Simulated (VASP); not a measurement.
# GeOs3 (Pm-3m) in VASP: settings compared

The runs below take GeOs3 through relaxation of cell and atoms, with PBE, RPBE.

Everything below comes from runs of VASP 6.6.1. Logs are shortened: lines on timing, memory, paths and dates and some standing lists are left out, and cuts for length are marked.

## Step 1: Starting point

It takes space group Pm-3m (No. 221, cubic). The conventional cell has a = 4.027 Å, b = 4.027 Å, c = 4.027 Å, α = 90.00°, β = 90.00°, γ = 90.00°. Around Ge (site symmetry m-3m) lie 12 Os at 2.85 Å. Around Os (site symmetry 4/mmm) lie 4 Ge at 2.85 Å and 8 Os at 2.85 Å.

The cell was built by a generator and needn't be a form met in nature.

## Step 2: Relaxation of cell and atoms, PBE

Contents of INCAR:

```
SYSTEM = GeOs3
PREC = Accurate
ENCUT = 600
EDIFF = 1E-6
ISMEAR = 1
SIGMA = 0.1
LREAL = .FALSE.
LASPH = .TRUE.
NELM = 60
ALGO = Normal
ISIF = 3
LWAVE = .FALSE.
LCHARG = .FALSE.
GGA = PE
IBRION = 2
NSW = 60
EDIFFG = -0.01
```

Contents of KPOINTS:

```
Automatic mesh
0
G
  7 7 7
  0 0 0
```

Contents of POSCAR:

```
GeOs3
1.0
    4.0271502400      0.0000000000      0.0000000000
    0.0000000000      4.0271502400      0.0000000000
    0.0000000000      0.0000000000      4.0271502400
Ge Os
1 3
Direct
    0.0000000000      0.0000000000      0.0000000000
    0.0000000000      0.5000000000      0.5000000000
    0.5000000000      0.0000000000      0.5000000000
    0.5000000000      0.5000000000      0.0000000000
```

Potentials or basis: VASP PAW PBE potentials, release 64 (Ge_d, Os).

Command:

```console
$ cat potpaw_PBE.64/Ge_d/POTCAR potpaw_PBE.64/Os/POTCAR > POTCAR
$ mpirun -np 1 vasp_std > vasp.out
```

OUTCAR:

```text
SYSTEM = GeOs3
   PREC = Accurate
   ENCUT = 600
   EDIFF = 1E-6
   ISMEAR = 1
   LREAL = .FALSE.
   LASPH = .TRUE.
   NELM = 60
   ISIF = 3
   GGA = PE
   IBRION = 2
   NSW = 60
   EDIFFG = -0.01

 ion  position               nearest neighbor table
   1  0.000  0.000  0.000-   2 2.85   3 2.85   4 2.85   2 2.85   3 2.85   2 2.85   4 2.85   2 2.85
                             3 2.85   4 2.85   3 2.85   4 2.85
   2  0.000  0.500  0.500-   1 2.85   3 2.85   4 2.85   1 2.85   4 2.85   1 2.85   3 2.85   1 2.85
                             3 2.85   4 2.85   4 2.85   3 2.85
   3  0.500  0.000  0.500-   1 2.85   2 2.85   4 2.85   1 2.85   4 2.85   2 2.85   4 2.85   4 2.85
                             1 2.85   2 2.85   1 2.85   2 2.85
   4  0.500  0.500  0.000-   1 2.85   2 2.85   3 2.85   2 2.85   3 2.85   1 2.85   3 2.85   3 2.85
                             1 2.85   2 2.85   2 2.85   1 2.85

  LATTYP: Found a simple cubic cell.
 ALAT       =     4.0271502400

  Lattice vectors:

 A1 = (   4.0271502400,   0.0000000000,   0.0000000000)
 A2 = (   0.0000000000,   4.0271502400,   0.0000000000)
 A3 = (   0.0000000000,   0.0000000000,   4.0271502400)

Analysis of symmetry for initial positions (statically):
=====================================================================
 Subroutine PRICEL returns:
 Original cell was already a primitive cell.

 Routine SETGRP: Setting up the symmetry group for a
 simple cubic supercell.

 Subroutine GETGRP returns: Found 48 space group operations
 (whereof 48 operations were pure point group operations)
 out of a pool of 48 trial point group operations.

The static configuration has the point symmetry O_h .

Analysis of symmetry for dynamics (positions and initial velocities):
=====================================================================
 Subroutine PRICEL returns:
 Original cell was already a primitive cell.

 Routine SETGRP: Setting up the symmetry group for a
 simple cubic supercell.

 Subroutine GETGRP returns: Found 48 space group operations
 (whereof 48 operations were pure point group operations)
 out of a pool of 48 trial point group operations.

The dynamic configuration has the point symmetry O_h .

 Subroutine INISYM returns: Found 48 space group operations
 (whereof 48 operations are pure point group operations),
 and found     1 'primitive' translations

----------------------------------------------------------------------------------------

                                     Primitive cell

  volume of cell :      65.3121

  direct lattice vectors                    reciprocal lattice vectors
     4.027150240  0.000000000  0.000000000     0.248314550  0.000000000  0.000000000
     0.000000000  4.027150240  0.000000000     0.000000000  0.248314550  0.000000000
     0.000000000  0.000000000  4.027150240     0.000000000  0.000000000  0.248314550

  length of vectors
     4.027150240  4.027150240  4.027150240     0.248314550  0.248314550  0.248314550

  position of ions in fractional coordinates (direct lattice)
     0.000000000  0.000000000  0.000000000
     0.000000000  0.500000000  0.500000000
     0.500000000  0.000000000  0.500000000
     0.500000000  0.500000000  0.000000000

  ion indices of the primitive-cell ions
   primitive index   ion index
                 1           1
                 2           2
                 3           3
                 4           4

----------------------------------------------------------------------------------------

 KPOINTS: Automatic mesh

Automatic generation of k-mesh.
 Grid dimensions read from file:
 generate k-points for:    7    7    7

 Generating k-lattice:

  Cartesian coordinates                     Fractional coordinates (reciprocal lattice)
     0.035473507  0.000000000  0.000000000     0.142857143  0.000000000  0.000000000
     0.000000000  0.035473507  0.000000000     0.000000000  0.142857143  0.000000000
     0.000000000  0.000000000  0.035473507     0.000000000  0.000000000  0.142857143

  Length of vectors
     0.035473507  0.035473507  0.035473507

  Shift w.r.t. Gamma in fractional coordinates (k-lattice)
     0.000000000  0.000000000  0.000000000

 Subroutine IBZKPT returns following result:
 ===========================================

 Found     20 irreducible k-points:

 Following reciprocal coordinates:
            Coordinates               Weight
  0.000000  0.000000  0.000000      1.000000
  0.142857  0.000000  0.000000      6.000000
  0.285714  0.000000  0.000000      6.000000
  0.428571  0.000000  0.000000      6.000000
  0.142857  0.142857  0.000000     12.000000
  0.285714  0.142857  0.000000     24.000000
[... 12 lines left out ...]
  0.428571  0.428571  0.285714     24.000000
  0.428571  0.428571  0.428571      8.000000
   k-points           NKPTS =     20   k-points in BZ     NKDIM =     20   number of bands    NBANDS=     23
   number of dos      NEDOS =    301   number of ions     NIONS =      4
   total plane-waves  NPLWV =  32768
   dimension x,y,z NGX =    32 NGY =   32 NGZ =   32
   dimension x,y,z NGXF=    64 NGYF=   64 NGZF=   64
   ions per type =               1   3
   NGX,Y,Z   is equivalent  to a cutoff of  13.21, 13.21, 13.21 a.u.
   NGXF,Y,Z  is equivalent  to a cutoff of  26.42, 26.42, 26.42 a.u.
 SYSTEM =  GeOs3
   PREC   = accura    normal or accurate (medium, high low for compatibility)
   ISTART =      0    job   : 0-new  1-cont  2-samecut
   ICHARG =      2    charge: 1-file 2-atom 10-const
   ISPIN  =      1    spin polarized calculation?
   LNONCOLLINEAR =      F non collinear calculations
   LSORBIT =      F    spin-orbit coupling
   LASPH  =      T    aspherical Exc in radial PAW
   ENCUT  =  600.0 eV  44.10 Ry    6.64 a.u.   8.04  8.04  8.04*2*pi/ulx,y,z
   NELM   =     60;   NELMIN=  2; NELMDL= -5     # of ELM steps
   EDIFF  = 0.1E-05   stopping-criterion for ELM
   LREAL  =      F    real-space projection
   EDIFFG = -.1E-01   stopping-criterion for IOM
   NSW    =     60    number of steps for IOM
   IBRION =      2    ionic relax: 0-MD 1-quasi-New 2-CG
   NFREE  =      1    steps in history (QN), initial steepest desc. (CG)
   ISIF   =      3    stress and relaxation
   ISYM   =      2    0-nonsym 1-usesym 2-fastsym
   POTIM  = 0.5000    time-step for ionic-motion
   TEBEG  =    0.0;   TEEND  =   0.0 temperature during run
   PSTRESS=    0.0 pullay stress
   NELECT =      38.0000    total number of electrons
   NUPDOWN=      -1.0000    fix difference up-down
   EMIN   =  10.00;   EMAX   =-10.00  energy-range for DOS
   EFERMI =   0.00;   METHOD = LEGACY
   ISMEAR =     1;   SIGMA  =   0.10  broadening in eV -4-tet -1-fermi 0-gaus
   EFERMI_NEDOS =   21; number of points for ismear=-14 and -15
   IALGO  =     38    algorithm
   IMIX   =      4    mixing-type and parameters
     AMIX     =   0.40;   BMIX     =  1.00
     AMIX_MAG =   1.60;   BMIX_MAG =  1.00
  volume/ion in A,a.u.               =      16.33       110.19
  Fermi-wavevector in a.u.,A,eV,Ry     =   1.366695  2.582679 25.413704  1.867855
  Thomas-Fermi vector in A             =   2.492813
   LORBIT       =      0    0 simple, 1 ext, 2 COOP (PROOUT), +10 PAW based schemes
   GGA     = PE    functional components
   LHFCALC =     F    Hartree Fock is set to
   AEXX    =    0.0000 exact exchange contribution
   IVDW    =     0    specifies the selected vdW correction
   LEPSILON=     F    determine dielectric tensor
   LRPA    =     F    only Hartree local field effects (RPA)
 conjugate gradient relaxation of ions
 non-spin polarized calculation
 Methfessel and Paxton  Order N= 1 SIGMA  =   0.10
  energy-cutoff  :      600.00
  volume of cell :       65.31
 maximum number of plane-waves:      2212
   NGX = 17   NGY = 17   NGZ = 17

--------------------------------------- Ionic step        1  -------------------------------------------

 number of electron      37.9999988 magnetization

 Free energy of the ion-electron system (eV)
  ---------------------------------------------------
  ext. energy  EPLUGINS =         0.00000000
  ---------------------------------------------------
  free energy    TOTEN  =       -35.14928949 eV

  energy without entropy =      -35.14521174  energy(sigma->0) =      -35.14793024

------------------------ aborting loop because EDIFF is reached ----------------------------------------

  FORCE on cell =-STRESS in cart. coord.  units (eV):
  Direction    XX          YY          ZZ          XY          YZ          ZX
  --------------------------------------------------------------------------------------
  -------------------------------------------------------------------------------------
  Total      -10.2021874    -10.2021874    -10.2021874     -0.0000000      0.0000000      0.0000000
  in kB     -250.2709161   -250.2709161   -250.2709161     -0.0000000      0.0000000      0.0000000
  external PRESSURE =    -250.2709161 kB  Pullay stress =       0.0000000 kB
[... 23 lines left out ...]
  energy  without entropy=      -35.1452117422  energy(sigma->0) =      -35.14793024

--------------------------------------- Ionic step        2  -------------------------------------------

 number of electron      37.9999998 magnetization

 E-fermi :  13.5337     XC(G=0): -15.1773

 val. band max:       13.5150336321   @ k =   0.1429   0.0000   0.0000
 cond. band min:      13.5659723439   @ k =   0.4286   0.4286   0.2857
 fundamental gap:      0.0509387118
 Fermi energy:        13.5336628160

 k-point     1 :       0.0000    0.0000    0.0000
  band No.  band energies     occupation
      1     -12.1105      2.00000
      2     -12.1105      2.00000
      3     -12.1071      2.00000
      4     -12.1071      2.00000
      5     -12.1071      2.00000
      6      -2.0726      2.00000
[... 620 lines left out ...]
  energy  without entropy=      -35.7443894586  energy(sigma->0) =      -35.74612853

--------------------------------------- Ionic step        5  -------------------------------------------

 number of electron      38.0000016 magnetization

 Free energy of the ion-electron system (eV)
  ---------------------------------------------------
  ext. energy  EPLUGINS =         0.00000000
  ---------------------------------------------------
  free energy    TOTEN  =       -35.74797795 eV

  energy without entropy =      -35.74537486  energy(sigma->0) =      -35.74711025

 E-fermi :   8.9014     XC(G=0): -13.5098

 val. band max:        8.8990275722   @ k =   0.4286   0.4286   0.4286
 cond. band min:       8.9193871800   @ k =   0.1429   0.0000   0.0000
 fundamental gap:      0.0203596078
 Fermi energy:         8.9014317806

 k-point     1 :       0.0000    0.0000    0.0000
  band No.  band energies     occupation
      1     -16.0722      2.00000
      2     -16.0722      2.00000
      3     -16.0716      2.00000
      4     -16.0716      2.00000
      5     -16.0716      2.00000
      6      -3.6317      2.00000
[... 540 lines left out ...]
  FREE ENERGIE OF THE ION-ELECTRON SYSTEM (eV)
  ---------------------------------------------------
  free  energy   TOTEN  =       -35.7479779480 eV

  energy  without entropy=      -35.7453748576  energy(sigma->0) =      -35.74711025

 reached required accuracy - stopping structural energy minimisation
```

Wall time 4.2 min (1 thread of AMD EPYC, shared host); peak memory 0.18 GiB.

What came out:

```
Free energy                            : -35.7480 eV
Relaxed volume                         : 14.61 Å³/atom
Relaxed cell                           : a = 3.881 Å, b = 3.881 Å, c = 3.881 Å, α = 90.00°, β = 90.00°, γ = 90.00°
Space group after relaxing (to 0.05 Å) : Pm-3m (No. 221)
Energy gained by relaxing              : 149.7 meV/atom
Ionic steps                            : 5
Pressure after relaxing                : -0.1 GPa
Band gap on the k mesh                 : none (metal or under the smearing width)
```

Step by step:
```csv
step,energy change (eV),largest force (eV/Å),pressure (GPa),volume (Å³)
1,0.0000,0.0000,-25.03,65.31
2,5.0935,0.0000,165.89,44.05
3,-0.5914,0.0000,-3.36,59.14
4,-0.5977,0.0000,-1.25,58.70
5,-0.5987,0.0000,-0.07,58.45
```

Final structure:
```cif
data_structure
_symmetry_space_group_name_H-M 'P 1'
_symmetry_Int_Tables_number 1
_cell_length_a 3.8809
_cell_length_b 3.8809
_cell_length_c 3.8809
_cell_angle_alpha 90.000
_cell_angle_beta 90.000
_cell_angle_gamma 90.000
_cell_volume 58.45
loop_
_atom_site_label
_atom_site_type_symbol
_atom_site_fract_x
_atom_site_fract_y
_atom_site_fract_z
_atom_site_occupancy
Ge1 Ge 0.00000 0.00000 0.00000 1
Os1 Os 0.00000 0.50000 0.50000 1
Os2 Os 0.50000 0.00000 0.50000 1
Os3 Os 0.50000 0.50000 0.00000 1
```

Levels at points of the mesh, in eV from the Fermi level:
| k point | band 16 | band 17 | band 18 | band 19 | band 20 | band 21 | band 22 | band 23 |
| --- | --- | --- | --- | --- | --- | --- | --- | --- |
| (0.00, 0.00, 0.00) | -0.96 | -0.96 | -0.96 | 1.08 | 1.08 | 2.44 | 3.17 | 3.17 |

Spin-orbit coupling is left out, which matters for the levels of Os.

## Step 3: Relaxation of cell and atoms, RPBE

Contents of INCAR:

```
PREC     = Accurate       # precision mode
ENCUT    = 600            # plane-wave cutoff, eV
EDIFF    = 1E-6           # SCF threshold, eV
ISMEAR   = 1              # smearing method
SIGMA    = 0.1            # smearing width, eV
LREAL    = False          # projectors in reciprocal space
LASPH    = True           # aspherical terms in the spheres
NELM     = 80             # most SCF steps
ALGO     = Normal         # electronic algorithm
ISIF     = 3              # what is computed and relaxed
LWAVE    = False          # write WAVECAR
LCHARG   = False          # write CHGCAR
GGA      = RP             # functional
IBRION   = 2              # ionic algorithm
NSW      = 60             # ionic steps
EDIFFG   = -0.01          # ionic threshold
```

Contents of KPOINTS:

```
Automatic mesh
0
Gamma
  7 7 7
```

POSCAR is that of step 2.

Potentials or basis: VASP PAW PBE potentials, release 64 (Ge_d, Os).

Command:

```console
$ cat potpaw_PBE.64/Ge_d/POTCAR potpaw_PBE.64/Os/POTCAR > POTCAR
$ mpirun -np 1 vasp_std > vasp.out
```

It took 5.3 min on 1 thread of AMD EPYC, shared host; peak memory 0.18 GiB.

The run converged. Its results:

- Free energy: -33.4658 eV
- Relaxed volume: 14.79 Å³/atom
- Relaxed cell: a = 3.896 Å, b = 3.896 Å, c = 3.896 Å, α = 90.00°, β = 90.00°, γ = 90.00°
- Space group after relaxing (to 0.05 Å): Pm-3m (No. 221)
- Energy gained by relaxing: 117.2 meV/atom
- Ionic steps: 7
- Pressure after relaxing: 0.1 GPa
- Band gap on the k mesh: none (metal or under the smearing width)

The path:
```
step  energy change (eV)  largest force (eV/Å)  pressure (GPa)  volume (Å³)
   1              0.0000                0.0000          -22.05        65.31
   2              3.5408                0.0000          126.57        46.29
   3             -0.4645                0.0000           -2.48        59.68
   4             -0.4682                0.0000           -0.93        59.32
   5             -0.4686                0.0000            0.12        59.11
   6             -0.4686                0.0000           -0.16        59.19
   7             -0.4686                0.0000            0.06        59.15
```

Final structure:
```
Ge Os
1.0
     3.89619    0.00000    0.00000
     0.00000    3.89619    0.00000
     0.00000    0.00000    3.89619
Ge Os
1 3
Direct
  0.00000 0.00000 0.00000
  0.00000 0.50000 0.50000
  0.50000 0.00000 0.50000
  0.50000 0.50000 0.00000
```

Levels at points of the mesh, in eV from the Fermi level:
```csv
k point,band 17,band 18,band 19,band 20,band 21,band 22
"(0.00, 0.00, 0.00)",-0.94,-0.94,1.05,1.05,2.39,2.54
```

Caveat: the PAW data sets were made with another functional, which shifts forces and pressure a little. Spin-orbit coupling is left out, which matters for the levels of Os.
